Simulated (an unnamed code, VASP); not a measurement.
# Cross-check of B32H63C21N39O14 between VASP and the unnamed code

One calculation is typed for both programs; each brings its own data sets. How far apart do they land? The cell is taken from a series of runs on this material, whose earlier steps may have relaxed, scaled, displaced or heated it; both programs get it as it stands.

Program: the unnamed code. Level of theory: plane waves, with VASP 6.6.1 beside it; LDA. Results are calculated unless marked as measured.

**1. The structure**

The cell holds 169 atoms: 32 B, 39 N, 21 C, 63 H and 14 O. Its edges and angles: a = 10.000 Å, b = 8.660 Å, c = 18.565 Å, α = 90.0°, β = 90.0°, γ = 90.0°. It derives from BN (2 layer(s) of h-BN, 4 x 2 rectangular cells, a = 2.5 A). The structure's axis is c.

**2. The unnamed code: single point, LDA**

The unnamed code runs on its default PAW (the set named soft_2) files.

With cell and atoms fixed, the geometry can't cause a difference; cores, projectors, grids and the points listed under the comparison can.

Contents of input.yaml:

```yaml
crystal:
  lattice:
    - [10.0, 0.0, 0.0]
    - [0.0, 8.66025, 0.0]
    - [0.0, 0.0, 18.56523]
  atoms:
    - { symbol: B, position: [0.0, 0.0, 0.0] }
    - { symbol: "N", position: [0.125, 0.08333, 0.0] }
    - { symbol: B, position: [0.125, 0.25, 0.0] }
    - { symbol: "N", position: [0.0, 0.33334, 0.0] }
    - { symbol: B, position: [0.0, 0.5, 0.0] }
    - { symbol: "N", position: [0.125, 0.58333, 0.0] }
    - { symbol: B, position: [0.125, 0.75, 0.0] }
    - { symbol: "N", position: [0.0, 0.83334, 0.0] }
    - { symbol: B, position: [0.25, 0.0, 0.0] }
    - { symbol: "N", position: [0.375, 0.08333, 0.0] }
    - { symbol: B, position: [0.375, 0.25, 0.0] }
    - { symbol: "N", position: [0.25, 0.33334, 0.0] }
    - { symbol: B, position: [0.25, 0.5, 0.0] }
    - { symbol: "N", position: [0.375, 0.58333, 0.0] }
    - { symbol: B, position: [0.375, 0.75, 0.0] }
    - { symbol: "N", position: [0.25, 0.83334, 0.0] }
    - { symbol: B, position: [0.5, 0.0, 0.0] }
    - { symbol: "N", position: [0.625, 0.08333, 0.0] }
    - { symbol: B, position: [0.625, 0.25, 0.0] }
    - { symbol: "N", position: [0.5, 0.33334, 0.0] }
    - { symbol: B, position: [0.5, 0.5, 0.0] }
    - { symbol: "N", position: [0.625, 0.58333, 0.0] }
    - { symbol: B, position: [0.625, 0.75, 0.0] }
    - { symbol: "N", position: [0.5, 0.83334, 0.0] }
    - { symbol: B, position: [0.75, 0.0, 0.0] }
    - { symbol: "N", position: [0.875, 0.08333, 0.0] }
    - { symbol: B, position: [0.875, 0.25, 0.0] }
    - { symbol: "N", position: [0.75, 0.33334, 0.0] }
    - { symbol: B, position: [0.75, 0.5, 0.0] }
    - { symbol: "N", position: [0.875, 0.58333, 0.0] }
    - { symbol: B, position: [0.875, 0.75, 0.0] }
    - { symbol: "N", position: [0.75, 0.83334, 0.0] }
    - { symbol: B, position: [0.0, 0.16667, 0.18044] }
    - { symbol: "N", position: [0.125, 0.25, 0.18044] }
    - { symbol: B, position: [0.125, 0.41666, 0.18044] }
    - { symbol: "N", position: [0.0, 0.5, 0.18044] }
    - { symbol: B, position: [0.0, 0.66667, 0.18044] }
    - { symbol: "N", position: [0.125, 0.75, 0.18044] }
    - { symbol: B, position: [0.125, 0.91667, 0.18044] }
    - { symbol: "N", position: [0.0, 0.0, 0.18044] }
    - { symbol: B, position: [0.25, 0.16667, 0.18044] }
    - { symbol: "N", position: [0.375, 0.25, 0.18044] }
    - { symbol: B, position: [0.375, 0.41666, 0.18044] }
    - { symbol: "N", position: [0.25, 0.5, 0.18044] }
    - { symbol: B, position: [0.25, 0.66667, 0.18044] }
    - { symbol: "N", position: [0.375, 0.75, 0.18044] }
    - { symbol: B, position: [0.375, 0.91667, 0.18044] }
    - { symbol: "N", position: [0.25, 0.0, 0.18044] }
    - { symbol: B, position: [0.5, 0.16667, 0.18044] }
    - { symbol: "N", position: [0.625, 0.25, 0.18044] }
    - { symbol: B, position: [0.625, 0.41666, 0.18044] }
    - { symbol: "N", position: [0.5, 0.5, 0.18044] }
    - { symbol: B, position: [0.5, 0.66667, 0.18044] }
    - { symbol: "N", position: [0.625, 0.75, 0.18044] }
    - { symbol: B, position: [0.625, 0.91667, 0.18044] }
    - { symbol: "N", position: [0.5, 0.0, 0.18044] }
    - { symbol: B, position: [0.75, 0.16667, 0.18044] }
    - { symbol: "N", position: [0.875, 0.25, 0.18044] }
    - { symbol: B, position: [0.875, 0.41666, 0.18044] }
    - { symbol: "N", position: [0.75, 0.5, 0.18044] }
    - { symbol: B, position: [0.75, 0.66667, 0.18044] }
    - { symbol: "N", position: [0.875, 0.75, 0.18044] }
    - { symbol: B, position: [0.875, 0.91667, 0.18044] }
    - { symbol: "N", position: [0.75, 0.0, 0.18044] }
    - { symbol: C, position: [0.89236, 0.1662, 0.62136] }
    - { symbol: C, position: [0.83568, 0.32399, 0.63705] }
    - { symbol: "N", position: [0.79371, 0.39724, 0.56896] }
    - { symbol: H, position: [0.9803, 0.18256, 0.58758] }
    - { symbol: H, position: [0.82294, 0.09728, 0.59046] }
    - { symbol: H, position: [0.91778, 0.11049, 0.6744] }
    - { symbol: H, position: [0.91306, 0.39761, 0.66252] }
    - { symbol: H, position: [0.75022, 0.31914, 0.6738] }
    - { symbol: H, position: [0.87937, 0.41945, 0.53634] }
    - { symbol: H, position: [0.75723, 0.50486, 0.58166] }
    - { symbol: H, position: [0.724, 0.34959, 0.53504] }
    - { symbol: C, position: [0.51157, 0.01419, 0.60454] }
    - { symbol: C, position: [0.45278, 0.95537, 0.53323] }
    - { symbol: "N", position: [0.54807, 0.85265, 0.49834] }
    - { symbol: H, position: [0.4554, 0.11387, 0.62307] }
    - { symbol: H, position: [0.6144, 0.05291, 0.59168] }
    - { symbol: H, position: [0.52554, 0.92428, 0.64409] }
    - { symbol: H, position: [0.43956, 0.05543, 0.49822] }
    - { symbol: H, position: [0.35828, 0.89355, 0.55175] }
    - { symbol: H, position: [0.55021, 0.74952, 0.52787] }
    - { symbol: H, position: [0.64265, 0.90947, 0.49428] }
    - { symbol: H, position: [0.51249, 0.82517, 0.44665] }
    - { symbol: C, position: [0.16941, 0.78195, 0.80266] }
    - { symbol: C, position: [0.12466, 0.94752, 0.81043] }
    - { symbol: "N", position: [0.17502, 0.02997, 0.74969] }
    - { symbol: H, position: [0.10365, 0.73561, 0.7611] }
    - { symbol: H, position: [0.16692, 0.71055, 0.85177] }
    - { symbol: H, position: [0.2741, 0.77371, 0.79076] }
    - { symbol: H, position: [0.1714, 0.99788, 0.85898] }
    - { symbol: H, position: [0.01375, 0.94369, 0.81273] }
    - { symbol: H, position: [0.27571, 0.03038, 0.74356] }
    - { symbol: H, position: [0.15263, 0.14532, 0.76004] }
    - { symbol: H, position: [0.12645, 0.98782, 0.70655] }
    - { symbol: C, position: [0.50401, 0.66129, 0.80899] }
    - { symbol: C, position: [0.63002, 0.58234, 0.80485] }
    - { symbol: "N", position: [0.7383, 0.69558, 0.78448] }
    - { symbol: H, position: [0.4813, 0.70658, 0.75497] }
    - { symbol: H, position: [0.51124, 0.74756, 0.85113] }
    - { symbol: H, position: [0.42388, 0.57688, 0.82582] }
    - { symbol: H, position: [0.63223, 0.49118, 0.76317] }
    - { symbol: H, position: [0.65616, 0.54649, 0.85952] }
    - { symbol: H, position: [0.73559, 0.8036, 0.80869] }
    - { symbol: H, position: [0.73225, 0.71647, 0.7293] }
    - { symbol: H, position: [0.83167, 0.6464, 0.79199] }
    - { symbol: C, position: [0.26021, 0.36346, 0.64563] }
    - { symbol: C, position: [0.22071, 0.5368, 0.63744] }
    - { symbol: "N", position: [0.21064, 0.60453, 0.56517] }
    - { symbol: H, position: [0.27713, 0.34136, 0.70201] }
    - { symbol: H, position: [0.36424, 0.33858, 0.62412] }
    - { symbol: H, position: [0.18705, 0.28941, 0.62458] }
    - { symbol: H, position: [0.29618, 0.61061, 0.6705] }
    - { symbol: H, position: [0.12707, 0.54905, 0.66108] }
    - { symbol: H, position: [0.22416, 0.51114, 0.52948] }
    - { symbol: H, position: [0.26904, 0.696, 0.55416] }
    - { symbol: H, position: [0.11596, 0.64874, 0.56056] }
    - { symbol: C, position: [0.78012, 0.59456, 0.38021] }
    - { symbol: C, position: [0.92205, 0.65888, 0.37014] }
    - { symbol: "N", position: [0.95519, 0.75848, 0.43205] }
    - { symbol: H, position: [0.76691, 0.52568, 0.33299] }
    - { symbol: H, position: [0.69954, 0.68444, 0.37931] }
    - { symbol: H, position: [0.77006, 0.52983, 0.43209] }
    - { symbol: H, position: [0.9428, 0.72562, 0.32413] }
    - { symbol: H, position: [0.00023, 0.56318, 0.36669] }
    - { symbol: H, position: [0.9011, 0.8587, 0.42323] }
    - { symbol: H, position: [0.05549, 0.7864, 0.43717] }
    - { symbol: H, position: [0.91871, 0.72061, 0.47656] }
    - { symbol: C, position: [0.43582, 0.1844, 0.35794] }
    - { symbol: C, position: [0.45466, 0.35216, 0.35441] }
    - { symbol: "N", position: [0.46335, 0.39608, 0.43147] }
    - { symbol: H, position: [0.38118, 0.15074, 0.40432] }
    - { symbol: H, position: [0.53101, 0.13645, 0.34923] }
    - { symbol: H, position: [0.37209, 0.14892, 0.31302] }
    - { symbol: H, position: [0.36346, 0.3966, 0.32935] }
    - { symbol: H, position: [0.54932, 0.39791, 0.32917] }
    - { symbol: H, position: [0.4784, 0.51566, 0.43881] }
    - { symbol: H, position: [0.53521, 0.32978, 0.45433] }
    - { symbol: H, position: [0.3705, 0.36293, 0.45128] }
    - { symbol: O, position: [0.05897, 0.30382, 0.76645] }
    - { symbol: C, position: [0.0099, 0.3939, 0.81248] }
    - { symbol: O, position: [0.94778, 0.51655, 0.80978] }
    - { symbol: H, position: [0.05285, 0.37642, 0.86988] }
    - { symbol: O, position: [0.66652, 0.21717, 0.46429] }
    - { symbol: C, position: [0.75583, 0.13897, 0.43308] }
    - { symbol: O, position: [0.76706, 0.99482, 0.43144] }
    - { symbol: H, position: [0.82968, 0.19125, 0.39398] }
    - { symbol: O, position: [0.22839, 0.83185, 0.41799] }
    - { symbol: C, position: [0.30074, 0.7379, 0.38485] }
    - { symbol: O, position: [0.42187, 0.70641, 0.38852] }
    - { symbol: H, position: [0.2498, 0.66197, 0.34572] }
    - { symbol: O, position: [0.65333, 0.97897, 0.78965] }
    - { symbol: C, position: [0.5587, 0.07056, 0.79635] }
    - { symbol: O, position: [0.43647, 0.05188, 0.78403] }
    - { symbol: H, position: [0.57394, 0.20011, 0.81721] }
    - { symbol: O, position: [0.95523, 0.68844, 0.57854] }
    - { symbol: C, position: [0.97995, 0.7945, 0.62339] }
    - { symbol: O, position: [0.08963, 0.86348, 0.63372] }
    - { symbol: H, position: [0.90786, 0.8072, 0.66914] }
    - { symbol: O, position: [0.21204, 0.35618, 0.46066] }
    - { symbol: C, position: [0.09957, 0.3009, 0.45838] }
    - { symbol: O, position: [0.99035, 0.37247, 0.46745] }
    - { symbol: H, position: [0.09726, 0.16807, 0.45794] }
    - { symbol: O, position: [0.66652, 0.62854, 0.63858] }
    - { symbol: C, position: [0.55669, 0.58101, 0.62283] }
    - { symbol: O, position: [0.50135, 0.58087, 0.5609] }
    - { symbol: H, position: [0.49521, 0.5275, 0.66737] }
kpoints:
  mp_grid: { grid: [1, 1, 1] }
hamiltonian:
  xc: lda
scf:
  occupations: { method: fixed }
output:
  forces: true
  stress: true
  populations: true
  dos:
    method: { smearing: { sigma: 0.08 } }
    de: 0.1
    projected:
      site_lists:
        B: [B]
        C: [C]
        H: [H]
        "N": ["N"]
        O: [O]
        solid: [0, 1, 2, 3, 4, 5, 6, 7, 8, 9, 10, 11, 12, 13, 14, 15, 16, 17, 18, 19, 20, 21, 22, 23, 24, 25, 26, 27, 28, 29, 30, 31, 32, 33, 34, 35, 36, 37, 38, 39, 40, 41, 42, 43, 44, 45, 46, 47, 48, 49, 50, 51, 52, 53, 54, 55, 56, 57, 58, 59, 60, 61, 62, 63]
  eigenvalues: true
```

Started as:

```bash
> dft run input.yaml --threads 4 --pin off --max-ram 8192MiB --backend cpu --events-out ev --progress --plain --runs-dir out
```

Numbers of over 12 decimals in the logs are rounded to 6 here.

What it wrote:

```text
Engine: dft, aarch64-unknown-linux-gnu
Pseudopotentials: kind: paw
Pseudopotential: B, paw, valence charge 3, recommended cutoff 420 eV (normal), B.paw
Pseudopotential: N, paw, valence charge 5, recommended cutoff 420 eV (normal), N.paw
Pseudopotential: C, paw, valence charge 4, recommended cutoff 420 eV (normal), C.paw
Pseudopotential: H, paw, valence charge 1, recommended cutoff 420 eV (normal), H.paw
Pseudopotential: O, paw, valence charge 6, recommended cutoff 420 eV (normal), O.paw
Functional definition: SPW92
  exchange = slater_x
  correlation = pw_c
Crystal: 169 atoms, lattice volume = 1607.795 Å³
Basis set: ecut = 420 eV, 31431 PW (Γ)
Bands: 430, of which v1, the nominal top of the filled ones, is band 261 counted from 1 (260 counted from 0)
Symmetry: 1 space group operations
Space group: P1 (ITA 1), of the structure as read, at distance tolerance 1.2e-4 Å
k-points: 1
Non-local potential: B, projectors of the file, l = 0: 2, l = 1: 2, l = 2: 1
Non-local potential: N, projectors of the file, l = 0: 2, l = 1: 2, l = 2: 1
Non-local potential: C, projectors of the file, l = 0: 2, l = 1: 2, l = 2: 1
Non-local potential: H, projectors of the file, l = 0: 2, l = 1: 1
Non-local potential: O, projectors of the file, l = 0: 2, l = 1: 2, l = 2: 1
PAW form: soft (Blöchl's): semilocal exchange-correlation on the pseudo side does not see the compensation charge
PAW frozen core: B, regenerated for the run's functional, and the local potential with it (the file was generated under x = pbe(κ = 0.804, μ = 0.219515), c = pbe(β = 0.066725))
PAW frozen core: N, regenerated for the run's functional, and the local potential with it (the file was generated under x = pbe(κ = 0.804, μ = 0.219515), c = pbe(β = 0.066725))
PAW frozen core: C, regenerated for the run's functional, and the local potential with it (the file was generated under x = pbe(κ = 0.804, μ = 0.219515), c = pbe(β = 0.066725))
PAW frozen core: O, regenerated for the run's functional, and the local potential with it (the file was generated under x = pbe(κ = 0.804, μ = 0.219515), c = pbe(β = 0.066725))
PAW one-centre angular grid: B, 110 points (default); XC on 64 Gauss nodes
PAW one-centre angular grid: N, 110 points (default); XC on 64 Gauss nodes
PAW one-centre angular grid: C, 110 points (default); XC on 64 Gauss nodes
PAW one-centre angular grid: H, 110 points (default); XC on 64 Gauss nodes
PAW one-centre angular grid: O, 110 points (default); XC on 64 Gauss nodes
Initial density: superposition of atomic densities (neutral atoms: chi_scale 0, normalization atom), corrected by the library's trained network
Initial wavefunctions: pseudopotential atomic-orbital guess
Functional: x = slater, c = lda
SCF iter   1: F=—  HF=-33325.396163 eV  |F-HF|=—  |Δ(HF+E_count)|=         —  Δρ=9.41e-3  dr2=1.63e0  ethr=1.77e-3  ⟨swp⟩=5.0  Hψ=1510  notcnv=0  defer=166
preconditioner: auto → Resta (q_TF=auto, 2.262 Å⁻¹)  ε∞=2.8  [insulator: Δε(μ)=3.668 eV  Ē_g=15.933 eV  n_scr=316 (ndim 8)  ℏωp=21.2 eV  f_vac=0.184  ε∞_Penn≈2.8]
SCF iter   2: F=—  HF=-33324.957798 eV  |F-HF|=—  |Δ(HF+E_count)|=   4.38e-1  Δρ=3.97e-3  dr2=3.27e-1  ethr=3.13e-4  ⟨swp⟩=3.0  Hψ=766  notcnv=0  defer=165
SCF iter   3: F=—  HF=-33324.857970 eV  |F-HF|=—  |Δ(HF+E_count)|=   9.98e-2  Δρ=2.07e-3  dr2=1.02e-1  ethr=6.27e-5  ⟨swp⟩=4.0  Hψ=536  notcnv=0  defer=167
SCF iter   4: F=—  HF=-33324.827283 eV  |F-HF|=—  |Δ(HF+E_count)|=   3.07e-2  Δρ=9.90e-4  dr2=2.21e-2  ethr=1.96e-5  ⟨swp⟩=3.0  Hψ=759  notcnv=0  defer=167
SCF iter   5: F=—  HF=-33324.821326 eV  |F-HF|=—  |Δ(HF+E_count)|=   5.96e-3  Δρ=4.65e-4  dr2=4.47e-3  ethr=4.24e-6  ⟨swp⟩=3.0  Hψ=531  notcnv=0  defer=167
SCF iter   6: F=—  HF=-33324.820114 eV  |F-HF|=—  |Δ(HF+E_count)|=   1.21e-3  Δρ=2.05e-4  dr2=7.69e-4  ethr=8.57e-7  ⟨swp⟩=2.0  Hψ=528  notcnv=0  defer=167
SCF iter   7: F=—  HF=-33324.819930 eV  |F-HF|=—  |Δ(HF+E_count)|=   1.85e-4  Δρ=7.48e-5  dr2=9.08e-5  ethr=1.47e-7  ⟨swp⟩=2.0  Hψ=528  notcnv=0  defer=166
SCF iter   8: F=—  HF=-33324.819708 eV  |F-HF|=—  |Δ(HF+E_count)|=   2.22e-4  Δρ=3.34e-5  dr2=1.77e-5  ethr=1.74e-8  ⟨swp⟩=2.0  Hψ=689  notcnv=0  defer=166
SCF iter   9: F=—  HF=-33324.819711 eV  |F-HF|=—  |Δ(HF+E_count)|=   3.58e-6  Δρ=2.15e-5  dr2=6.81e-6  ethr=3.39e-9  ⟨swp⟩=3.0  Hψ=527  notcnv=0  defer=166
SCF iter  10: F=—  HF=-33324.819711 eV  |F-HF|=—  |Δ(HF+E_count)|=   1.99e-7  Δρ=4.10e-6  dr2=3.46e-7  ethr=1.30e-9  ⟨swp⟩=3.0  Hψ=527  notcnv=0  defer=166
SCF iter  11: F=-33324.819711 eV  HF=-33324.819711 eV  |F-HF|=3.60e-8  |Δ(HF+E_count)|=   3.20e-7  Δρ=1.60e-6  dr2=5.03e-8  ethr=1.92e-11  ⟨swp⟩=22.0  Hψ=3725  notcnv=0
SCF 1 converged in 11 iterations: F = -33324.819711 eV  dr2 = 5.03e-8
[...]
atom 162  O      1.78622614     1.26985483     0.02679955
  atom 163  C     -2.57989499    -1.13622802     1.27278930
  atom 164  O      0.94055647    -0.43037964    -0.38438429
  atom 165  H     -0.28449334     0.58976304    -0.46212837
  atom 166  O      2.19457560     1.05488826     0.43192504
  atom 167  C     -2.77684713    -1.00259656    -0.82393822
  atom 168  O      0.49391674     0.06906646     0.71074437
  atom 169  H     -0.10917282    -0.01158641    -0.02617018
  max |Σ_I F_I| component: 9.42e-5 eV/Å
--- Stress (GPa, compression-positive) ---
       -0.890973      -0.188147       0.065705
       -0.188147      -0.999131      -0.134301
        0.065705      -0.134301       0.236538
  P = ⅓ Tr σ = -0.5512 GPa (-5.512 kbar)
--- Band table (eV) ---
  k-point 0: bands = [... 257 lower, 0.9344, 1.2996, 1.6612, 1.8054, 5.0625, 5.0863, 5.0958, 5.1993, ... 165 higher]
--- Löwdin populations: 169 sites ---
  site symbol       q [e]
     0      B      2.6220
     1      N      5.3239
     2      B      2.6214
     3      N      5.3213
     4      B      2.6179
     5      N      5.3216
     6      B      2.6266
     7      N      5.3240
     8      B      2.6266
     9      N      5.3218
    10      B      2.6120
    11      N      5.3233
    12      B      2.6220
    13      N      5.3239
    14      B      2.6236
    15      N      5.3230
    16      B      2.6128
    17      N      5.3222
    18      B      2.6158
    19      N      5.3240
    20      B      2.6264
    21      N      5.3260
    22      B      2.6309
    23      N      5.3233
[...]
161      O      6.4771
   162      C      3.5771
   163      O      6.5226
   164      H      0.8890
   165      O      6.4588
   166      C      3.5968
   167      O      6.5398
   168      H      0.9145
  spilling = 0.009840 (of n_electrons = 522.000000)
```

Wall time 37 s (4 threads of Arm Neoverse V1, shared host); peak memory 2 GiB.

The column dr2 measures how far the density is from self-consistency, as an energy; F and HF (Harris–Foulkes) agree once it is small.

[end of part 1 of 2]

[Lines on the potential files, build, host, timing and source positions are cut from VASP's logs without a mark.]

[Logs are printed without paths, hosts, clocks, repeated set-up lines and the standing remarks that a program may print on its own settings, such as how far it seeks lower states.]

[Hosts, paths, dates, database ids (printed as entryN), source tags and the programs' standing remarks are cut or masked in the printed files.]

[VASP runs that did not converge can be left out without a line of their own.]
